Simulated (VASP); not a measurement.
Here is a VASP 6.6.1 calculation.

Contents of INCAR:

```
PREC = Accurate
ENCUT = 350
EDIFF = 1E-8
ISMEAR = 0
SIGMA = 0.1
LREAL = F
LASPH = T
NELM = 100
ALGO = Normal
ISIF = 3
LWAVE = F
LCHARG = F
GGA = PE
NBANDS = 13
IBRION = 6
NFREE = 2
POTIM = 0.015
NSW = 1
```

File KPOINTS:

```
Automatic mesh
0
Gamma
  18 18 18
```

File POSCAR:

```
Mo                                      
1.0
   -1.5411006186      1.5411006186      1.5411006186
    1.5411006186     -1.5411006186      1.5411006186
    1.5411006186      1.5411006186     -1.5411006186
  Mo            
     1
Direct
     0.0000000000000000    0.0000000000000000    0.0000000000000000
```

Potentials or basis: VASP PAW PBE potentials, release 64 (Mo_sv).

Launch:

```console
$ cat potpaw_PBE.64/Mo_sv/POTCAR > POTCAR
$ mpirun -np 1 vasp_std > vasp.out
```

Estimate the elastic constants C11, C12, C44.

623, 222, 148 GPa.

Predict the Voigt bulk modulus.

356 GPa.

Elastic tensor in Voigt notation (GPa, in the Cartesian axes of the cell as first typed):
```
623 222 222   0   0   0
222 623 222   0   0   0
222 222 623   0   0   0
  0   0   0 148   0   0
  0   0   0   0 148   0
  0   0   0   0   0 148
```

Pressure term: the cell is under a pressure of 22.0 GPa, the mean of the first three numbers on the first "in kB" line of OUTCAR. By the convention of its IBRION = 6 tables, VASP leaves the pressure out of the nine constants of the upper-left block (C11, C12, …, C33). The slopes of stress against strain, which give the moduli and decide stability, include it. So 22.0 GPa was added to those nine, and the others, such as C44, are unchanged. That makes C11 623 GPa in place of 601, and the Voigt bulk modulus 356 GPa in place of 334.

Caveat: elastic constants of metals need much finer meshes, so these are rough.

The PBE single point behind this took 2.9 min of wall time on one MPI rank of Intel Xeon 6975P-C (Granite Rapids). The host was shared, so the time is rough.
